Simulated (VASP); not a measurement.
Level of theory: PBEsol GGA, VASP's PBE PAW potentials (set 64) (plane waves; VASP).

VASP ran on this input.

**INCAR**
```
# general
SYSTEM  = V3Si
PREC    = Accurate
ENCUT   = 500
LREAL   = F
LASPH   = T

# electronic loop
EDIFF   = 1E-6
NELM    = 100
ALGO    = Normal
LMAXMIX = 4

# smearing
ISMEAR  = 1
SIGMA   = 0.1

# functional
GGA     = PS

# ions
IBRION  = 2
NSW     = 40
ISIF    = 3
EDIFFG  = -0.02
PSTRESS = 300

# output
LWAVE   = F
LCHARG  = F
```

KPOINTS:
```
Regular mesh
0
Gamma
  7 7 7
```

File POSCAR:
```
V3Si
1
    4.4785293422     0.0000000000     0.0000000000
   -0.0000000000     4.4785293422     0.0000000000
    0.0000000000    -0.0000000000     4.4785293422
V Si
6 2
Direct
  0.2500000000   0.0000000000   0.5000000000
  0.5000000000   0.2500000000   0.0000000000
  0.5000000000   0.7500000000   0.0000000000
  0.7500000000   0.0000000000   0.5000000000
  0.0000000000   0.5000000000   0.7500000000
  0.0000000000   0.5000000000   0.2500000000
  0.5000000000   0.5000000000   0.5000000000
  0.0000000000   0.0000000000   0.0000000000
```

POTCAR, in this order: V_sv Si (PBE.64 set). Program: vasp_std.

Problem. Estimate the energy per atom (σ→0, without the pressure–volume term) and the band gap (on the k-mesh).

Solution. 
| Quantity | Result |
|---|---|
| energy per atom (σ→0) | -9.058 eV/atom |
| band gap (on the k-mesh) | none (metal, semimetal or under 0.01 eV) |

OSZICAR:
```
...
DAV:   1    -0.724710662857E+02   -0.49305E-01   -0.18571E-01  2120   0.378E+00    0.114E+00
DAV:   2    -0.724635539484E+02    0.75123E-02   -0.54964E-02  2140   0.156E+00    0.213E-01
DAV:   3    -0.724632821143E+02    0.27183E-03   -0.11693E-03  2275   0.202E-01    0.102E-01
DAV:   4    -0.724631952556E+02    0.86859E-04   -0.70248E-04  2202   0.872E-02    0.257E-02
DAV:   5    -0.724631816875E+02    0.13568E-04   -0.61819E-05  2380   0.381E-02    0.237E-02
DAV:   6    -0.724631806205E+02    0.10669E-05   -0.48263E-06  1799   0.148E-02    0.482E-03
DAV:   7    -0.724631801459E+02    0.47465E-06   -0.35995E-06  1754   0.722E-03
   3 F= -.55659556E+02 E0= -.55657982E+02  d E =-.994422E-04
```

The compound is V3Si in the A15 structure. This run relaxes it under an external pressure of 30 GPa, starting from a cell already close to the relaxed one. F and E0 in the last line of OSZICAR include the pressure–volume term; the energy per atom in the table doesn't. Symmetry was kept, so distortions that lower it aren't found. The run is not spin-polarised, so no magnetic state was tried.
